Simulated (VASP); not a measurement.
Level of theory: PBE GGA, VASP's PBE PAW potentials (set 64) (plane waves; VASP).

Input for VASP

File KPOINTS:
```
Automatic
0
Gamma
 1 1 1
```

### INCAR
```
SYSTEM=Al35CN35
PREC=Normal; ENCUT=400; LREAL=Auto
LASPH=.TRUE.; ISYM=0; NELECT=285.0
EDIFF=1E-6; NELM=100; NELMIN=4
ALGO=Fast
ISMEAR=0; SIGMA=0.05
GGA=PE
ISPIN=2; MAGMOM=71*0.0423; NUPDOWN=3
LWAVE=.TRUE.; LCHARG=.FALSE.; LORBIT=11
LHYPERFINE=.TRUE.
```

### POSCAR
```
Al35CN35
1
    4.6932676572    -8.1289780179     0.0000000000
    4.6932676572     8.1289780179     0.0000000000
    0.0000000000     0.0000000000    10.0192026156
Al N C
35 35 1
Direct
  0.2235177978   0.1119351382   0.2486468695
  0.1107149210   0.2222867655   0.9996656321
  0.2220531135   0.1120824040   0.7478894498
  0.1127931369   0.2243724150   0.5002120224
  0.2227511209   0.4448072968   0.2496529628
  0.1113351797   0.5561078868   0.0007188751
  0.2217177671   0.4450643305   0.7510643758
  0.1117225085   0.5568989463   0.5002564404
  0.2225877816   0.7785715790   0.2495135446
  0.1110816771   0.8891277853   0.9997704068
  0.2227370144   0.7789659934   0.7500984510
  0.1128490287   0.8897619916   0.5004911282
  0.5549659206   0.1119029781   0.2486435164
  0.4444842435   0.2223757622   0.9923471448
  0.5565333965   0.1120268868   0.7478624598
  0.5531132779   0.4394832694   0.2463333070
  0.4449885754   0.5561480412   0.9982143634
  0.5568433656   0.4470541960   0.7443677956
  0.4383880647   0.5533865558   0.5030170042
  0.5548175518   0.7768298575   0.2504953571
  0.4446793967   0.8891051526   0.9997422712
  0.5559696550   0.7795378131   0.7501567008
  0.4434852224   0.8897588515   0.5004680783
  0.8893598842   0.1121392215   0.2510135200
  0.7781878777   0.2223555352   0.9996792507
  0.8890973940   0.1117113698   0.7491026734
  0.7781496469   0.2244730632   0.5002316716
  0.8886716591   0.4448011995   0.2496757038
  0.7778707357   0.5562460847   0.9981895357
  0.8899412943   0.4451174463   0.7510825108
  0.7817196990   0.5534903082   0.5030471567
  0.8886964344   0.7769443372   0.2504949281
  0.7780928186   0.8895073040   0.0008038172
  0.8901614870   0.7796066485   0.7501720193
  0.7773045329   0.8880884299   0.4987237735
  0.1977190016   0.0993327228   0.4337844308
  0.1109844966   0.2234729770   0.1897783718
  0.2192730502   0.1099646123   0.9409206174
  0.1110183871   0.2238899292   0.6914270582
  0.2190199194   0.4454462511   0.4410475825
  0.1114414831   0.5562197754   0.1912602654
  0.2218126112   0.4448157848   0.9416075695
  0.1116520696   0.5567075593   0.6918276042
  0.2223160066   0.7780345012   0.4413133753
  0.1104132844   0.8876265199   0.1897587454
  0.2222947929   0.7779094686   0.9409290153
  0.1114491281   0.8892837272   0.6914354434
  0.5681141061   0.0993061215   0.4337696009
  0.4429586717   0.2192874659   0.1841720234
  0.5572856755   0.1099411214   0.9409245307
  0.4451196132   0.2237295601   0.7150196610
  0.4440736063   0.5555147042   0.1888476041
  0.5572252089   0.4477922643   0.9396837920
  0.4426167302   0.5583510437   0.6941585589
  0.5540890469   0.7760359564   0.4416810011
  0.4438187441   0.8875657023   0.1897207912
  0.5564621304   0.7789290316   0.9412785352
  0.4443581187   0.8892317973   0.6914519179
  0.8890955794   0.1116304689   0.4419266256
  0.7790777554   0.2234667157   0.1897689005
  0.8887647376   0.1109853848   0.9406265724
  0.7793542190   0.2238805200   0.6914441825
  0.8929966308   0.4454988937   0.4410763644
  0.7781303351   0.5556086916   0.1888881469
  0.8896192320   0.4448252792   0.9416369317
  0.7823851800   0.5584450334   0.6941976689
  0.8885908739   0.7761854513   0.4416951646
  0.7779156855   0.8892354621   0.1923052733
  0.8891512320   0.7790152022   0.9412783660
  0.7779333187   0.8893961253   0.6908091070
  0.5554881568   0.4443893296   0.4429318823
```

POTCAR, in this order: Al N C (PBE.64 set). Program: vasp_gam. Read from the step before: WAVECAR.

Output

### OSZICAR
```
       N       E                     dE             d eps       ncg     rms          rms(c)
DAV:   1    -0.510949225570E+03   -0.51095E+03   -0.17881E-03   920   0.500E-02    0.116E-01
RMM:   2    -0.510949124140E+03    0.10143E-03   -0.15125E-03   811   0.451E-02    0.160E-01
RMM:   3    -0.510949058259E+03    0.65881E-04   -0.35197E-04   728   0.311E-02    0.473E-02
RMM:   4    -0.510949040998E+03    0.17261E-04   -0.11560E-04   754   0.141E-02    0.601E-03
RMM:   5    -0.510949044875E+03   -0.38774E-05   -0.15552E-05   736   0.702E-03    0.433E-03
RMM:   6    -0.510949044989E+03   -0.11373E-06   -0.22392E-06   583   0.246E-03
   1 F= -.51094904E+03 E0= -.51094904E+03  d E =-.117091E-09  mag=     3.0000
```

### OUTCAR
```
------------------------ aborting loop because EDIFF is reached ----------------------------------------
  FORCE on cell =-STRESS in cart. coord.  units (eV):
  Direction    XX          YY          ZZ          XY          YZ          ZX
  --------------------------------------------------------------------------------------
  Total        3.8928839      5.9647441     -4.5353264     -1.5794252      0.7612311      1.2865715
  in kB        8.1584491     12.5005170     -9.5048376     -3.3100552      1.5953380      2.6963116
  external PRESSURE =       3.7180428 kB  Pullay stress =       0.0000000 kB
  volume of cell :      764.49
      direct lattice vectors                 reciprocal lattice vectors
     4.693267657 -8.128978018  0.000000000     0.106535582 -0.061508347  0.000000000
     4.693267657  8.128978018  0.000000000     0.106535582  0.061508347  0.000000000
     0.000000000  0.000000000 10.019202616     0.000000000  0.000000000  0.099808342
 POSITION                                       TOTAL-FORCE (eV/Angst)
 -----------------------------------------------------------------------------------
      1.57437     -0.90705      2.49124         0.003189     -0.006908      0.012487
      1.56287      0.90697     10.01585        -0.002440      0.018813     -0.004257
      1.56819     -0.89395      7.49326        -0.003492      0.006323     -0.008573
      1.58241      0.90703      5.01173         0.009707      0.008687     -0.003310
      3.13303      1.80509      2.50132        -0.008203     -0.001878      0.006142
      3.13249      3.61555      0.00720         0.014114     -0.001660     -0.006436
      3.12939      1.81558      7.52507         0.007543      0.004415     -0.002335
      3.13802      3.61883      5.01217         0.004957     -0.007436      0.000627
      4.69871      4.51958      2.49993         0.001883     -0.002570      0.002686
      4.69425      6.32472     10.01690        -0.009484      0.004259     -0.007741
      4.70126      4.52157      7.51539         0.002555     -0.005540     -0.001287
      4.70552      6.31551      5.01452         0.001440     -0.006669     -0.001506
      3.12979     -3.60165      2.49121        -0.005050     -0.002294      0.007196
      3.12975     -1.80551      9.94253         0.002552     -0.003369     -0.009166
      3.13773     -3.61338      7.49299         0.004627      0.000405     -0.004112
      4.65852     -0.92370      2.46806        -0.014270      0.000434      0.020254
      4.69860      0.90361     10.00131         0.012076      0.016289     -0.004498
      4.71156     -0.89247      7.45797         0.000535      0.004023      0.001376
      4.65466      0.93482      5.03983        -0.012512     -0.003666      0.001256
      6.24978      1.80473      2.50976        -0.003569      0.007519     -0.008231
      6.25981      3.61273     10.01662         0.001025     -0.017009     -0.005344
      6.26789      1.81738      7.51597         0.001474      0.000135      0.006724
      6.25727      3.62775      5.01429        -0.010163     -0.004340      0.004069
      4.70030     -6.31801      2.51496        -0.001921     -0.001729      0.001277
      4.69582     -4.51835     10.01599         0.002956     -0.015549     -0.005737
      4.69706     -6.31935      7.50541        -0.001929     -0.000400      0.002318
      4.70558     -4.50082      5.01192        -0.005423     -0.001088     -0.007528
      6.25835     -3.60821      2.50155        -0.001451     -0.004919      0.000299
      6.26137     -1.80158     10.00106         0.008661      0.006142      0.004004
      6.26579     -3.61596      7.52525         0.003573     -0.004260     -0.002512
      6.26650     -1.85527      5.04013        -0.020277      0.013408     -0.002911
      7.81730     -0.90843      2.50976        -0.000447     -0.005939     -0.001721
      7.82649      0.90569      0.00805        -0.001803      0.011083     -0.010862
      7.83667     -0.89870      7.51613         0.003487      0.005396      0.002773
      7.81613      0.90056      4.99681         0.001069      0.002823      0.013368
      1.39414     -0.79978      4.34617        -0.001336     -0.004109      0.004053
      1.56970      0.91442      1.90143        -0.010087     -0.004706     -0.007279
      1.54520     -0.88857      9.42727         0.001176      0.006708     -0.000559
      1.57181      0.91753      6.92755        -0.003310     -0.003356      0.002562
      3.11852      1.84061      4.41895         0.000909     -0.005220      0.006548
      3.13351      3.61559      1.91628        -0.008085      0.002948     -0.007197
      3.12867      1.81279      9.43416        -0.008651      0.008624     -0.004280
      3.13679      3.61785      6.93156         0.001695      0.006116      0.009410
      4.69491      4.51742      4.42161        -0.003130      0.004070      0.006235
      4.68407      6.31795      1.90123         0.000819      0.001616     -0.002538
      4.69423      4.51658      9.42736        -0.001035      0.010096     -0.010008
      4.69671      6.32300      6.92763         0.008266     -0.001881      0.000756
      3.13238     -3.81093      4.34603         0.011217     -0.001788      0.008639
      3.10810     -1.81822      1.84526        -0.006197      0.000326     -0.001276
      3.13147     -3.63645      9.42731         0.011197      0.004560     -0.002951
      3.13909     -1.79967      7.16393         0.006822     -0.002297      0.008065
      4.69134      0.90590      1.89210        -0.001866     -0.007142      0.012697
      4.71682     -0.88958      9.41488        -0.004396     -0.007907      0.003852
      4.69781      0.94080      6.95492         0.001757     -0.001078      0.001713
      6.24263      1.80420      4.42529         0.004322     -0.000909      0.004352
      6.24854      3.60721      1.90085         0.001764      0.002964      0.004205
      6.26735      1.80843      9.43086         0.004921      0.004357     -0.005987
      6.25889      3.61637      6.92780         0.003436      0.011220     -0.004617
      4.69668     -6.32000      4.42775        -0.010234      0.001169     -0.000226
      4.70521     -4.51655      1.90133        -0.005413     -0.002187     -0.001313
      4.69209     -6.32255      9.42433         0.010739      0.003734     -0.011339
      4.70845     -4.51543      6.92772         0.006441      0.000571     -0.000131
      6.28192     -3.63770      4.41923        -0.001656     -0.000685      0.002419
      6.25959     -1.80887      1.89251        -0.003394     -0.003246      0.004351
      6.26291     -3.61572      9.43445         0.007042     -0.005744     -0.009769
      6.29288     -1.82040      6.95531        -0.001120     -0.000345     -0.001740
      7.81324     -0.91374      4.42543        -0.005399     -0.003654      0.003745
      7.82439      0.90492      1.92675        -0.001636     -0.002554      0.000382
      7.82915     -0.89529      9.43086         0.004737     -0.005266     -0.006031
      7.82522      0.90608      6.92136         0.007847     -0.002522     -0.002323
      4.69269     -0.90312      4.43782        -0.003149     -0.015417      0.006791
 -----------------------------------------------------------------------------------
    total drift:                                0.000080      0.006550     -0.011509
  FREE ENERGIE OF THE ION-ELECTRON SYSTEM (eV)
  ---------------------------------------------------
  free  energy   TOTEN  =      -510.9490449892 eV

  energy  without entropy=     -510.9490449891  energy(sigma->0) =     -510.94904499

 total charge

# of ion       s       p       d       tot
------------------------------------------
    1        0.362   0.436   0.000   0.798
    2        0.363   0.439   0.000   0.803
    3        0.363   0.443   0.000   0.806
    4        0.367   0.445   0.000   0.812
    5        0.362   0.434   0.000   0.795
    6        0.363   0.437   0.000   0.800
    7        0.364   0.441   0.000   0.804
    8        0.367   0.446   0.000   0.814
    9        0.362   0.435   0.000   0.798
   10        0.363   0.439   0.000   0.803
   11        0.363   0.437   0.000   0.800
   12        0.367   0.445   0.000   0.813
   13        0.362   0.436   0.000   0.798
...
```
(Selected blocks of OUTCAR.)

At this cut-off the stress carries a Pulay error, which pulls relaxed volumes low. The cell is charged, with a uniform compensating background.  The supercell is sampled at Γ alone, which is coarse: total energies, pressure and levels can be off, energies of defects by several tenths of an eV.

The cell is a supercell with a defect, built from AlN (wurtzite): C_N-vac_Al (carbon on a nitrogen site beside an aluminium vacancy), charge -1. NUPDOWN holds it in a high-spin state of 3 μB, which needn't be the ground state: the highest filled spin-up level (6.89 eV) lies just above the lowest empty spin-down level (6.83 eV), so a state of lower spin may be lower in energy.
